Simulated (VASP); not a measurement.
Output of a VASP run:

File OSZICAR:
```
...
DAV:   6    -0.140254478228E+02    0.83457E-06   -0.31974E-05  1128   0.316E-02    0.123E-02
DAV:   7    -0.140254480339E+02   -0.21111E-06   -0.43919E-06  1040   0.128E-02    0.273E-03
DAV:   8    -0.140254480139E+02    0.19968E-07   -0.26721E-07   976   0.336E-03
   3 F= -.14025448E+02 E0= -.14025448E+02  d E =-.378813E-01
       N       E                     dE             d eps       ncg     rms          rms(c)
DAV:   1    -0.140541269623E+02   -0.28679E-01   -0.13653E+00   896   0.902E+00    0.813E-01
DAV:   2    -0.140354219779E+02    0.18705E-01   -0.87363E-02  1056   0.180E+00    0.398E-01
DAV:   3    -0.140322631131E+02    0.31589E-02   -0.65912E-03  1160   0.544E-01    0.173E-01
DAV:   4    -0.140315540193E+02    0.70909E-03   -0.20601E-03  1248   0.314E-01    0.530E-02
DAV:   5    -0.140315574170E+02   -0.33977E-05   -0.30112E-04  1144   0.102E-01    0.245E-02
DAV:   6    -0.140315512832E+02    0.61338E-05   -0.35781E-05  1088   0.333E-02    0.121E-02
DAV:   7    -0.140315524549E+02   -0.11717E-05   -0.97737E-06  1200   0.180E-02    0.282E-03
DAV:   8    -0.140315526860E+02   -0.23108E-06   -0.55795E-07  1000   0.525E-03    0.121E-03
DAV:   9    -0.140315527810E+02   -0.95013E-07   -0.96435E-08   576   0.218E-03
   4 F= -.14031553E+02 E0= -.14031553E+02  d E =-.610477E-02
       N       E                     dE             d eps       ncg     rms          rms(c)
DAV:   1    -0.140485776084E+02   -0.17025E-01   -0.91847E-01   896   0.740E+00    0.667E-01
DAV:   2    -0.140358402549E+02    0.12737E-01   -0.59721E-02  1064   0.148E+00    0.327E-01
DAV:   3    -0.140337097098E+02    0.21305E-02   -0.44376E-03  1168   0.448E-01    0.142E-01
DAV:   4    -0.140332171443E+02    0.49257E-03   -0.14101E-03  1240   0.261E-01    0.440E-02
DAV:   5    -0.140332191336E+02   -0.19893E-05   -0.19681E-04  1120   0.835E-02    0.199E-02
DAV:   6    -0.140332153363E+02    0.37973E-05   -0.22943E-05  1128   0.268E-02    0.987E-03
DAV:   7    -0.140332161659E+02   -0.82964E-06   -0.62532E-06  1144   0.145E-02    0.228E-03
DAV:   8    -0.140332163258E+02   -0.15989E-06   -0.37033E-07   976   0.426E-03    0.966E-04
DAV:   9    -0.140332163953E+02   -0.69450E-07   -0.62235E-08   512   0.177E-03
   5 F= -.14033216E+02 E0= -.14033216E+02  d E =-.776838E-02
       N       E                     dE             d eps       ncg     rms          rms(c)
DAV:   1    -0.140332616867E+02   -0.45361E-04   -0.24759E-03   896   0.384E-01    0.344E-02
DAV:   2    -0.140332274384E+02    0.34248E-04   -0.15775E-04  1056   0.769E-02    0.170E-02
DAV:   3    -0.140332217026E+02    0.57358E-05   -0.12166E-05  1184   0.234E-02    0.730E-03
DAV:   4    -0.140332204539E+02    0.12487E-05   -0.36365E-06  1248   0.133E-02    0.227E-03
DAV:   5    -0.140332204969E+02   -0.43031E-07   -0.49511E-07   968   0.425E-03
   6 F= -.14033220E+02 E0= -.14033220E+02  d E =-.777248E-02
       N       E                     dE             d eps       ncg     rms          rms(c)
DAV:   1    -0.140332369266E+02   -0.16473E-04   -0.33244E-03   896   0.309E-01    0.314E-02
DAV:   2    -0.140332434301E+02   -0.65034E-05   -0.13855E-04   984   0.627E-02    0.126E-02
DAV:   3    -0.140332429974E+02    0.43268E-06   -0.30238E-06  1280   0.109E-02    0.770E-03
DAV:   4    -0.140332431339E+02   -0.13650E-06   -0.14820E-06  1072   0.734E-03    0.111E-03
DAV:   5    -0.140332431501E+02   -0.16177E-07   -0.12602E-07   520   0.224E-03
   7 F= -.14033243E+02 E0= -.14033243E+02  d E =-.226531E-04
```

### OUTCAR
```
------------------------ aborting loop because EDIFF is reached ----------------------------------------
  FORCE on cell =-STRESS in cart. coord.  units (eV):
  Direction    XX          YY          ZZ          XY          YZ          ZX
  --------------------------------------------------------------------------------------
  Total       -0.6348969     -0.6348970     -0.6381676      0.0000000     -0.0000000      0.0000000
  in kB      -12.6602685    -12.6602697    -12.7254884      0.0000000     -0.0000000      0.0000000
  external PRESSURE =     -12.6820089 kB  Pullay stress =       0.0000000 kB
  volume of cell :       80.35
      direct lattice vectors                 reciprocal lattice vectors
     1.899263955 -3.289621826  0.000000000     0.263259880 -0.151993155 -0.000000000
     1.899263955  3.289621826 -0.000000000     0.263259880  0.151993155 -0.000000000
     0.000000000 -0.000000000  6.429979822     0.000000000  0.000000000  0.155521483
  FREE ENERGIE OF THE ION-ELECTRON SYSTEM (eV)
  ---------------------------------------------------
  free  energy   TOTEN  =       -14.0332431501 eV

  energy  without entropy=      -14.0332431498  energy(sigma->0) =      -14.03324315

 reached required accuracy - stopping structural energy minimisation
```
(Selected blocks of OUTCAR.)

### POSCAR
```
ZrSe2
1
    1.9242598672    -3.3329160900     0.0000000000
    1.9242598672     3.3329160900     0.0000000000
    0.0000000000     0.0000000000     6.2640152791
Zr Se
1 2
Direct
  1.0000000000   1.0000000000   0.0000000000
  0.3333330000   0.6666670000   0.2586710705
  0.6666670000   0.3333330000   0.7413289295
```

Problem. Write an INCAR and KPOINTS that could have produced this output.

Solution. This is not unique; one that fits is the input of the run itself, optB86b-vdW, plane waves, VASP's PBE PAW potentials (set 64).

### INCAR
```
SYSTEM = ZrSe2
PREC = Accurate
ENCUT = 520
EDIFF = 1E-7
NELM = 100
ALGO = Normal
LREAL = .FALSE.
LASPH = .TRUE.
ISMEAR = 0
SIGMA = 0.05
GGA = MK
PARAM1 = 0.1234
PARAM2 = 1.0
LUSE_VDW = .TRUE.
AGGAC = 0.0
LMAXMIX = 4
LWAVE = .FALSE.
LCHARG = .FALSE.
ISIF = 4
IBRION = 2
NSW = 30
EDIFFG = -0.01
```

**KPOINTS**
```
Automatic mesh
0
Gamma
7 7 4
0 0 0
```

POTCAR, in this order: Zr_sv Se (PBE.64 set). Program: vasp_std.

The compound is ZrSe2 in the 1T layered structure. This cell is one point of a volume scan, at 1.06 of the reference volume. Symmetry was kept, so distortions that lower it aren't found.
